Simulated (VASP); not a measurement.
# A slab model of a few sheets of C

How does a few sheets of C behave as a surface?

Program: VASP 6.6.1. Level of theory: LDA; plane waves and PAW (C). Results are calculated unless marked as measured.

## 1. The structure

The cell holds 4 atoms: 4 C. Cell: a = 2.460 Å, b = 2.460 Å, c = 18.388 Å, α = 90.0°, β = 90.0°, γ = 120.0°. It derives from C. A few sheets cut from a layered arrangement of the crystal. Vacuum lies along c.

Coordinates:

```
C
1.0
     2.46000    0.00000    0.00000
    -1.23000    2.13042    0.00000
     0.00000    0.00000   18.38833
C
4
Cartesian
  1.2300 0.7101 10.8883
  0.0000 0.0000 10.8705
  0.0000 1.4203 7.5357
  0.0000 0.0000 7.5000
```

## 2. Relaxing the slab

All atoms relax at the fixed cell.

Contents of INCAR:

```
SYSTEM = C
PREC = Normal
ENCUT = 400
EDIFF = 1E-05
NELM = 120
ISMEAR = 0
SIGMA = 0.05
LREAL = .FALSE.
ALGO = Fast
GGA = CA
NBANDS = 14
LORBIT = 11
LWAVE = .FALSE.
LCHARG = .FALSE.
KPAR = 2
IBRION = 2
NSW = 40
ISIF = 2
EDIFFG = -0.03
POTIM = 0.4
MAXMIX = 40
IDIPOL = 3
LDIPOL = .TRUE.
DIPOL = 0.5 0.5 0.5
```

Contents of POSCAR:

```
C
1.0
    2.4600000000      0.0000000000      0.0000000000
   -1.2300000000      2.1304224930      0.0000000000
    0.0000000000      0.0000000000     18.3883333333
C
4
Direct
    0.6666666670      0.3333333330      0.5921326930
    0.0000000000      0.0000000000      0.5911628750
    0.3333333330      0.6666666670      0.4098069430
    0.0000000000      0.0000000000      0.4078673070
```

Contents of KPOINTS:

```
Automatic mesh
0
Gamma
12 12 1
0 0 0
```

The projector-augmented-wave data sets are C (LDA family, release 64).

The run is started by

```sh
$ mpirun -np 2 vasp_std
```

Output:

```text
[banner, memory and clock lines left out]
running    2 mpi-ranks, on    1 nodes
 distrk:  each k-point on    1 cores,    2 groups
 distr:  one band on    1 cores,    1 groups

 POSCAR found type information on POSCAR C
 POSCAR found :  1 types and       4 ions
 LDA part: xc-table for (Slater(with rela. corr.)+CA(PZ))
 , standard interpolation
 POSCAR, INCAR and KPOINTS ok, starting setup
 FFT: planning ... GRIDC
 FFT: planning ... GRID_SOFT
 FFT: planning ... GRID
 WAVECAR not read
 entering main loop
       N       E                     dE             d eps       ncg     rms          rms(c)
DAV:   1     0.829714532523E+02    0.82971E+02   -0.60512E+03   540   0.753E+02
DAV:   2    -0.344919812399E+02   -0.11746E+03   -0.10564E+03   808   0.197E+02
DAV:   3    -0.430693408960E+02   -0.85774E+01   -0.84905E+01   682   0.580E+01
DAV:   4    -0.432248641460E+02   -0.15552E+00   -0.15518E+00   702   0.989E+00
DAV:   5    -0.432293675605E+02   -0.45034E-02   -0.45022E-02   692   0.159E+00    0.928E+00
RMM:   6    -0.411212386085E+02    0.21081E+01   -0.17185E+00   532   0.804E+00    0.532E+00
RMM:   7    -0.404266255976E+02    0.69461E+00   -0.31659E+00   548   0.112E+01    0.139E+00
RMM:   8    -0.404543573866E+02   -0.27732E-01   -0.35855E-01   532   0.379E+00    0.115E+00
RMM:   9    -0.404137171992E+02    0.40640E-01   -0.61782E-02   532   0.170E+00    0.291E-01
RMM:  10    -0.404136702431E+02    0.46956E-04   -0.14696E-02   543   0.924E-01    0.158E-01
RMM:  11    -0.404131422109E+02    0.52803E-03   -0.31063E-03   537   0.397E-01    0.105E-01
RMM:  12    -0.404131007167E+02    0.41494E-04   -0.22645E-03   536   0.286E-01    0.704E-02
RMM:  13    -0.404135806278E+02   -0.47991E-03   -0.15325E-03   536   0.252E-01    0.595E-02
RMM:  14    -0.404136165767E+02   -0.35949E-04   -0.16865E-04   537   0.999E-02    0.151E-02
RMM:  15    -0.404138853051E+02   -0.26873E-03   -0.62235E-05   464   0.550E-02    0.181E-02
RMM:  16    -0.404140439891E+02   -0.15868E-03   -0.56326E-05   520   0.460E-02    0.136E-02
RMM:  17    -0.404141146677E+02   -0.70679E-04   -0.11740E-05   403   0.212E-02    0.106E-02
RMM:  18    -0.404141588636E+02   -0.44196E-04   -0.51355E-06   376   0.131E-02    0.471E-03
RMM:  19    -0.404141672797E+02   -0.84161E-05   -0.83738E-07   322   0.704E-03
   1 F= -.40414167E+02 E0= -.40413776E+02  d E =-.404142E+02
 curvature:   0.00 expect dE= 0.000E+00 dE for cont linesearch  0.000E+00
 trial: gam= 0.00000 g(F)=  0.388E-01 g(S)=  0.000E+00 ort = 0.000E+00 (trialstep = 0.100E+01)
 search vector abs. value=  0.388E-01
 bond charge predicted
       N       E                     dE             d eps       ncg     rms          rms(c)
DAV:   1    -0.404256430383E+02   -0.11484E-01   -0.26159E+00   652   0.131E+01    0.266E-01
RMM:   2    -0.404263563157E+02   -0.71328E-03   -0.11815E-02   539   0.654E-01    0.210E-01
RMM:   3    -0.404265991619E+02   -0.24285E-03   -0.19822E-03   541   0.294E-01    0.642E-02
RMM:   4    -0.404266167208E+02   -0.17559E-04   -0.99045E-04   540   0.183E-01    0.174E-02
RMM:   5    -0.404266219810E+02   -0.52602E-05   -0.10850E-04   492   0.701E-02    0.956E-03
RMM:   6    -0.404266231947E+02   -0.12137E-05   -0.19127E-05   408   0.294E-02
   2 F= -.40426623E+02 E0= -.40426231E+02  d E =-.124559E-01
 trial-energy change:   -0.012456  1 .order   -0.012438   -0.038761    0.013886
 step:   0.7362(harm=  0.7362)  dis= 0.01854  next Energy=   -40.428436 (dE=-0.143E-01)
 bond charge predicted
       N       E                     dE             d eps       ncg     rms          rms(c)
DAV:   1    -0.404284230514E+02   -0.18011E-02   -0.18267E-01   604   0.347E+00    0.721E-02
RMM:   2    -0.404284409937E+02   -0.17942E-04   -0.52056E-04   537   0.175E-01    0.181E-02
RMM:   3    -0.404284452353E+02   -0.42416E-05   -0.87026E-05   483   0.632E-02
   3 F= -.40428445E+02 E0= -.40428053E+02  d E =-.142780E-01
 curvature:  -0.37 expect dE=-0.735E-05 dE for cont linesearch -0.339E-06
 trial: gam=-0.00436 g(F)=  0.200E-04 g(S)=  0.000E+00 ort = 0.189E-03 (trialstep = 0.947E+00)
 search vector abs. value=  0.190E-04
 reached required accuracy - stopping structural energy minimisation
```

The job ended after 4.4 s (2 MPI ranks of AMD EPYC 9R45, shared host; peak memory 0.2 GiB).

Lines that name or quote the potential files are left out of all logs, and their timing lines are given in words.

From OUTCAR (step 2):

```text
ion  position               nearest neighbor table
   1  0.667  0.333  0.592-   2 1.42   2 1.42   2 1.42
   2  0.000  0.000  0.591-   1 1.42   1 1.42   1 1.42
   3  0.333  0.667  0.410-   4 1.42   4 1.42   4 1.42
   4  0.000  0.000  0.408-   3 1.42   3 1.42   3 1.42

  LATTYP: Found a hexagonal cell.
 ALAT       =     2.4600000000
 C/A-ratio  =     7.4749322493

 Subroutine GETGRP returns: Found  6 space group operations
 (whereof  6 operations were pure point group operations)

The static configuration has the point symmetry C_3v.

 Found     19 irreducible k-points:

   k-points           NKPTS =     19   k-points in BZ     NKDIM =     19   number of bands    NBANDS=     14

   dimension x,y,z NGX =    12 NGY =   12 NGZ =   90
   dimension x,y,z NGXF=    24 NGYF=   24 NGZF=  180

   ENCUT  =  400.0 eV  29.40 Ry    5.42 a.u.   4.01  4.01 29.99*2*pi/ulx,y,z

   NELECT =      16.0000    total number of electrons

 k-points in reciprocal lattice and weights: Automatic mesh
   0.00000000  0.00000000  0.00000000       0.007
   0.08333333 -0.00000000  0.00000000       0.042
   0.16666667 -0.00000000  0.00000000       0.042
   0.25000000  0.00000000  0.00000000       0.042
   0.33333333 -0.00000000  0.00000000       0.042
   0.41666667  0.00000000  0.00000000       0.042
   0.50000000  0.00000000  0.00000000       0.021
   0.08333333  0.08333333  0.00000000       0.042
   0.16666667  0.08333333  0.00000000       0.083
[...]
0.33333333  0.25000000  0.00000000       0.083
   0.33333333  0.33333333  0.00000000       0.014

 dipolmoment           0.000000      0.000000     -0.000013 electrons x Angstroem

 average (electrostatic) potential at core
       1 -60.7750       2 -60.7917       3 -60.7761       4 -60.7923

 E-fermi :  -1.2120

 k-point     1 :       0.0000    0.0000    0.0000
  band No.  band energies     occupation
    ...
      4      -8.3767      2.00000
      5      -4.2333      2.00000
      6      -4.2325      2.00000
      7      -4.2239      2.00000
      8      -4.2230      2.00000
      9       2.2703      0.00000
     10       2.8372      0.00000
     11       3.5190      0.00000
     12       5.0537      0.00000
     13       5.2513      0.00000
    ...

 k-point     2 :       0.0833   -0.0000    0.0000
  band No.  band energies     occupation
    ...
      4      -8.1831      2.00000
      5      -4.8731      2.00000
      6      -4.8560      2.00000
      7      -4.5758      2.00000
      8      -4.5620      2.00000
      9       2.4895      0.00000
     10       3.0599      0.00000
     11       3.7448      0.00000
     12       5.2744      0.00000
     13       5.4581      0.00000
    ...

 k-point     3 :       0.1667   -0.0000    0.0000
  band No.  band energies     occupation
    ...
      4      -7.6073      2.00000
      5      -6.4918      2.00000
      6      -6.4595      2.00000
      7      -5.3751      2.00000
      8      -5.3552      2.00000
      9       3.1468      0.00000
     10       3.7265      0.00000
     11       4.4221      0.00000
     12       5.9615      0.00000
     13       6.0694      0.00000
    ...

  Total       -1.8088987     -1.8088987     -0.5613214      0.0000000      0.0000000     -0.0000000
  in kB      -30.0733365    -30.0733365     -9.3320909      0.0000000      0.0000000     -0.0000000
  external PRESSURE =     -23.1595880 kB  Pullay stress =       0.0000000 kB

  energy-cutoff  :      400.00
  volume of cell :       96.37
      direct lattice vectors                 reciprocal lattice vectors
     2.460000000  0.000000000  0.000000000     0.406504065  0.234695231  0.000000000
    -1.230000000  2.130422493  0.000000000     0.000000000  0.469390463  0.000000000
     0.000000000  0.000000000 18.388333333     0.000000000  0.000000000  0.054382308

 POSITION                                       TOTAL-FORCE (eV/Angst)
 -----------------------------------------------------------------------------------
      1.23000      0.71014     10.87951         0.000000     -0.000000     -0.011413
     -0.00000      0.00000     10.87871         0.000000     -0.000000     -0.010835
     -0.00000      1.42028      7.51773        -0.000000      0.000000      0.007815
      0.00000      0.00000      7.51854        -0.000000      0.000000      0.014433
 -----------------------------------------------------------------------------------
    total drift:                               -0.000000     -0.000001      0.001172

  FREE ENERGIE OF THE ION-ELECTRON SYSTEM (eV)
  ---------------------------------------------------
  free  energy   TOTEN  =       -40.4284452353 eV

  energy  without entropy=      -40.4276616469  energy(sigma->0) =      -40.42805344

 reached required accuracy - stopping structural energy minimisation

 vacuum level on the upper side and lower side of the slab         3.330         3.331

 total charge
# of ion       s       p       d       tot
------------------------------------------
    1        0.858   1.801   0.000   2.660
    2        0.859   1.800   0.000   2.658
    3        0.858   1.802   0.000   2.660
    4        0.859   1.800   0.000   2.658
--------------------------------------------------
tot          3.435   7.202   0.000  10.637

[... 3 further parts left out ...]
```

CONTCAR:

```
C
   1.00000000000000
     2.4600000000000000    0.0000000000000000    0.0000000000000000
    -1.2300000000000000    2.1304224930000002    0.0000000000000000
     0.0000000000000000    0.0000000000000000   18.3883333333000003
  C
     4
Direct
     0.6666666670000012    0.3333333329999988    0.5916530339361805
     0.0000000000000000    0.0000000000000000    0.5916096031477874
     0.3333333329999988    0.6666666670000012    0.4088314387911341
     0.0000000000000000    0.0000000000000000    0.4088757421248994
```

The run keeps the 6 symmetry operations of its start, so it cannot find a distortion of lower symmetry.

Step by step:

```
step  energy less that of the first step (eV)  largest force (eV/Å)
   1                                   0.0000                0.6526
   2                                  -0.0125                0.2408
   3                                  -0.0143                0.0144
```

The atoms that moved most (Å):

```
atom     dx     dy      dz  length
  C4  0.000  0.000   0.019   0.019
  C3  0.000  0.000  -0.018   0.018
  C1  0.000  0.000  -0.009   0.009
  C2  0.000  0.000   0.008   0.008
```

Final coordinates:

```xyz
4
Lattice="2.4600 0.0000 0.0000 -1.2300 2.1304 0.0000 0.0000 0.0000 18.3883" Properties=species:S:1:pos:R:3
C     1.2300    0.7101   10.8795
C     0.0000    0.0000   10.8787
C     0.0000    1.4203    7.5177
C     0.0000    0.0000    7.5185
```

This step gave:

```
electronic cycles                               : 28
electrons                                       : 16
free energy (TOTEN)                             : -40.43 eV
energy at zero smearing                         : -40.43 eV
Fermi energy                                    : -1.212 eV
labelled metallic, from the levels on this mesh : yes
dipole moment                                   : 0, 0, -1.30e-5 e·Å
```

The run ended after 3 ionic steps, 0.014 eV below its first step, once the forces on the free atoms met EDIFFG = -0.03.

Only the dipole across the slab is computed (IDIPOL = 3); zeros along the plane are no results.

(Continued in part 2 of 3.)

[Lines on the potential files, build, host, timing and source positions are cut from VASP's logs without a mark.]

[Logs are printed without paths, hosts, clocks, repeated set-up lines and the standing remarks that a program may print on its own settings, such as how far it seeks lower states.]

[Hosts, paths, dates, database ids (printed as entryN), source tags and the programs' standing remarks are cut or masked in the printed files.]

[In band tables of VASP the shares of atoms and orbitals are scaled to a sum of 1 inside the atoms' spheres.]

[Runs that stopped without an error message from VASP are left out.]
